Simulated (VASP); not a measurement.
Al$_{2}$MgC$_{2}$ (space group P-3m1): the formation energy from VASP (plane waves, PAW) at several levels of theory. The references are the elements' solids at the same level; no temperature or zero-point terms are added. Carbon's reference is graphite, relaxed without a dispersion term, so the spacing and binding of its weakly bound layers are unreliable.

```csv
level,formation energy (eV/atom)
PBEsol,-0.081
r2SCAN,-0.205
```

The cell of the PBEsol run:

```
CELL_PARAMETERS angstrom
      3.37577     0.00000     0.00000
     -1.68789     2.92350     0.00000
      0.00000     0.00000     5.76738
ATOMIC_POSITIONS crystal
  Mg 0.00000 0.00000 0.00000
  Al 0.66667 0.33333 0.35007
  Al 0.33333 0.66667 0.64993
  C  0.33333 0.66667 0.26927
  C  0.66667 0.33333 0.73073
```

Only levels that ran to the end are used. Left out are those held back, those with too coarse a band path, GW runs whose mesh misses a band edge, hybrids' fits of cells that aren't cubic and levels without matching references; a question may draw on a part of the rest.
